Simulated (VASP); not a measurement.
Computed with PBE GGA, VASP's PBE PAW potentials (set 64) (plane waves; VASP 6.6.1).

VASP input:

File POSCAR:
```
TiTe2
1
    3.8789670000     0.0000000000     0.0000000000
   -1.9394840000     3.3592840000     0.0000000000
    0.0000000000     0.0000000000    17.1706300000
Ti Te
1 2
Direct
  0.0000000000   0.0000000000   0.5000000000
  0.3333330000   0.6666670000   0.5923270000
  0.6666670000   0.3333330000   0.4076730000
```

**INCAR**
```
SYSTEM = TiTe2
PREC = Accurate
ENCUT = 300
EDIFF = 1E-6
NELM = 100
ALGO = Normal
LREAL = .FALSE.
LASPH = .TRUE.
ISMEAR = -1
SIGMA = 0.1
GGA = PE
LMAXMIX = 4
LWAVE = .FALSE.
LCHARG = .FALSE.
ISIF = 2
NEDOS = 601
LORBIT = 11
```

**KPOINTS**
```
Automatic mesh
0
Gamma
11 11 1
0 0 0
```

POTCAR, in this order: Ti_sv Te (PBE.64 set). Program: vasp_std.

What VASP printed:

File OSZICAR:
```
       N       E                     dE             d eps       ncg     rms          rms(c)
DAV:   1     0.120810384601E+03    0.12081E+03   -0.90833E+03   640   0.803E+02
DAV:   2    -0.432030498636E+01   -0.12513E+03   -0.12339E+03   712   0.235E+02
DAV:   3    -0.178173724146E+02   -0.13497E+02   -0.13462E+02   968   0.661E+01
DAV:   4    -0.184809469017E+02   -0.66357E+00   -0.66294E+00   712   0.145E+01
DAV:   5    -0.185329238778E+02   -0.51977E-01   -0.51976E-01   848   0.310E+00    0.120E+01
DAV:   6    -0.184722787979E+02    0.60645E-01   -0.51707E+01   720   0.445E+01    0.161E+01
DAV:   7    -0.165417865247E+02    0.19305E+01   -0.46469E+01   712   0.396E+01    0.611E+00
DAV:   8    -0.161094436675E+02    0.43234E+00   -0.19866E+00   616   0.101E+01    0.234E+00
DAV:   9    -0.161052896000E+02    0.41541E-02   -0.11410E+00   720   0.659E+00    0.187E+00
DAV:  10    -0.160769224695E+02    0.28367E-01   -0.55093E-01   656   0.510E+00    0.818E-01
DAV:  11    -0.160705888414E+02    0.63336E-02   -0.65088E-02   632   0.188E+00    0.225E-01
DAV:  12    -0.160707354039E+02   -0.14656E-03   -0.32961E-03   624   0.452E-01    0.183E-01
DAV:  13    -0.160705105905E+02    0.22481E-03   -0.78074E-04   632   0.114E-01    0.798E-02
DAV:  14    -0.160703849960E+02    0.12559E-03   -0.58462E-04   680   0.162E-01    0.293E-02
DAV:  15    -0.160704455254E+02   -0.60529E-04   -0.26084E-05   544   0.311E-02    0.310E-02
DAV:  16    -0.160704931812E+02   -0.47656E-04   -0.16589E-04   664   0.830E-02    0.332E-02
DAV:  17    -0.160705415474E+02   -0.48366E-04   -0.66654E-05   656   0.583E-02    0.853E-03
DAV:  18    -0.160705882779E+02   -0.46731E-04   -0.41645E-06   560   0.999E-03    0.955E-03
DAV:  19    -0.160706297512E+02   -0.41473E-04   -0.25006E-06   456   0.721E-03    0.771E-03
DAV:  20    -0.160706396404E+02   -0.98892E-05   -0.11305E-06   440   0.731E-03    0.309E-03
DAV:  21    -0.160706429773E+02   -0.33369E-05   -0.39770E-07   360   0.322E-03    0.902E-04
DAV:  22    -0.160706435951E+02   -0.61782E-06   -0.89806E-08   256   0.163E-03
   1 F= -.16070644E+02 E0= -.16052120E+02  d E =-.370480E-01
```

OUTCAR:
```
------------------------ aborting loop because EDIFF is reached ----------------------------------------
  FORCE on cell =-STRESS in cart. coord.  units (eV):
  Direction    XX          YY          ZZ          XY          YZ          ZX
  --------------------------------------------------------------------------------------
  Total        0.2109343      0.2109343      2.6700826     -0.0000000      0.0000000      0.0000000
  in kB        1.5104585      1.5104585     19.1199274     -0.0000002      0.0000000      0.0000000
  external PRESSURE =       7.3802815 kB  Pullay stress =       0.0000000 kB
  volume of cell :      223.74
      direct lattice vectors                 reciprocal lattice vectors
     3.878967000  0.000000000  0.000000000     0.257800595  0.148841280  0.000000000
    -1.939484000  3.359284000  0.000000000     0.000000000  0.297682482  0.000000000
     0.000000000  0.000000000 17.170630000     0.000000000  0.000000000  0.058238981
 POSITION                                       TOTAL-FORCE (eV/Angst)
 -----------------------------------------------------------------------------------
      0.00000      0.00000      8.58531        -0.000000      0.000000      0.000000
     -0.00000      2.23952     10.17063        -0.000000      0.000000      0.868473
      1.93949      1.11976      7.00000         0.000000     -0.000000     -0.868473
 -----------------------------------------------------------------------------------
    total drift:                                0.000000      0.000000      0.000000
  FREE ENERGIE OF THE ION-ELECTRON SYSTEM (eV)
  ---------------------------------------------------
  free  energy   TOTEN  =       -16.0706435951 eV

  energy  without entropy=      -16.0335955488  energy(sigma->0) =      -16.05211957

 total charge

# of ion       s       p       d       tot
------------------------------------------
    1        2.171   6.133   1.855  10.158
    2        1.377   2.033   0.032   3.443
    3        1.377   2.033   0.032   3.443
--------------------------------------------------
tot          4.926  10.199   1.919  17.044
```
(Selected blocks of OUTCAR.)

File OUTCAR:
```
 val. band max:       -0.8659332803   @ k =   0.0909   0.0000   0.0000

 cond. band min:      -0.7279338265   @ k =   0.4545  -0.0000   0.0000


 Fermi energy:        -0.8171301954

 k-point     1 :       0.0000    0.0000    0.0000
  band No.  band energies     occupation
      1     -58.3556      2.00000
      2     -34.6309      2.00000
      3     -34.6309      2.00000
      4     -34.6115      2.00000
      5     -12.7625      2.00000
      6     -11.6287      2.00000
      7      -4.7851      2.00000
      8      -2.8125      2.00000
      9      -2.8125      2.00000
     10      -1.6596      1.99956
     11      -0.5372      0.11476
     12      -0.5372      0.11476
     13      -0.0453      0.00089
     14      -0.0405      0.00085
     15      -0.0405      0.00085
     16       2.6386      0.00000

 k-point     2 :       0.0909    0.0000    0.0000
  band No.  band energies     occupation
      1     -58.3554      2.00000
      2     -34.6335      2.00000
      3     -34.6314      2.00000
      4     -34.6109      2.00000
      5     -12.6796      2.00000
      6     -11.5880      2.00000
      7      -4.6939      2.00000
      8      -3.1023      2.00000
      9      -2.7913      2.00000
     10      -1.4481      1.99637
     11      -1.1336      1.91897
     12      -0.8659      1.23928
     13      -0.3135      0.01291
     14       0.2155      0.00007
     15       0.3137      0.00002
     16       2.1197      0.00000

 k-point     3 :       0.1818    0.0000    0.0000
  band No.  band energies     occupation
      1     -58.3549      2.00000
      2     -34.6404      2.00000
      3     -34.6330      2.00000
      4     -34.6092      2.00000
      5     -12.4415      2.00000
      6     -11.4759      2.00000
      7      -4.4379      2.00000
      8      -3.6365      2.00000
      9      -2.7430      2.00000
     10      -2.3052      2.00000
     11      -1.3176      1.98668
     12      -1.2405      1.97141
     13      -0.4463      0.04786
...
```

At this cut-off the stress carries a Pulay error, which pulls relaxed volumes low. The cell holds a wide vacuum, so values per volume refer to the whole cell.  Unless said otherwise, spin-orbit coupling is left out, though it shifts the bands of the heavy elements here.

The cell is a sheet with vacuum, built from a generated structure and not relaxed, so forces of 0.87 eV/Å remain on the Te atoms. In this run the sheet is a metal: bands 11 and 12 cross the Fermi level, and the printed band edges are only the mesh levels nearest to it, not the edges of a gap.
